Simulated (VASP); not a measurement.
VASP runs on Si (space group Fd-3m) share one base input (PBE GGA, plane waves, VASP's PBE PAW potentials (set 64)) and change the settings named in each case.

### POSCAR
```
Si
1
    0.0000000000     2.7063350000     2.7063350000
    2.7063350000     0.0000000000     2.7063350000
    2.7063350000     2.7063350000     0.0000000000
Si
2
Direct
  0.2500000000   0.2500000000   0.2500000000
  0.0000000000   0.0000000000   0.0000000000
```

### KPOINTS
```
Automatic mesh
0
Gamma
9 9 9
0 0 0
```

### INCAR
```
SYSTEM = Si
PREC = Accurate; ENCUT = 300; LREAL = .FALSE.
LASPH = .TRUE.
EDIFF = 1E-6; NELM = 100; ALGO = Normal
ISMEAR = 0; SIGMA = 0.05
GGA = PE
ISIF = 2
LWAVE = .FALSE.; LCHARG = .FALSE.
```

POTCAR, in this order: Si (PBE.64 set). Program: vasp_std.

```tsv
change	E (eV/atom)	P (GPa)	gap on the mesh (eV)
base run	-5.4154	2.83	0.57
EDIFF = 1E-8, LEPSILON = .TRUE., SIGMA = 0.01, KPOINTS 14×14×14 Γ-centred mesh	-5.4162	2.82	0.56
EDIFF = 1E-8, LEPSILON = .TRUE., SIGMA = 0.01, KPOINTS 6×6×6 Γ-centred mesh	-5.4041	2.90	0.69
EDIFF = 1E-8, LEPSILON = .TRUE., SIGMA = 0.01	-5.4154	2.82	0.57
NEDOS = 601, KPOINTS 18×18×18 Γ-centred mesh	-5.4162	2.82	0.57
NEDOS = 601	-5.4154	2.83	0.57
NEDOS = 601, KPOINTS 14×14×14 Γ-centred mesh	-5.4162	2.82	0.56
```
 Energies of different potentials or functionals have different zeros.

The structure comes from a computed database's Si entry; how it stands against other phases isn't given here. The cell was not relaxed at this level.
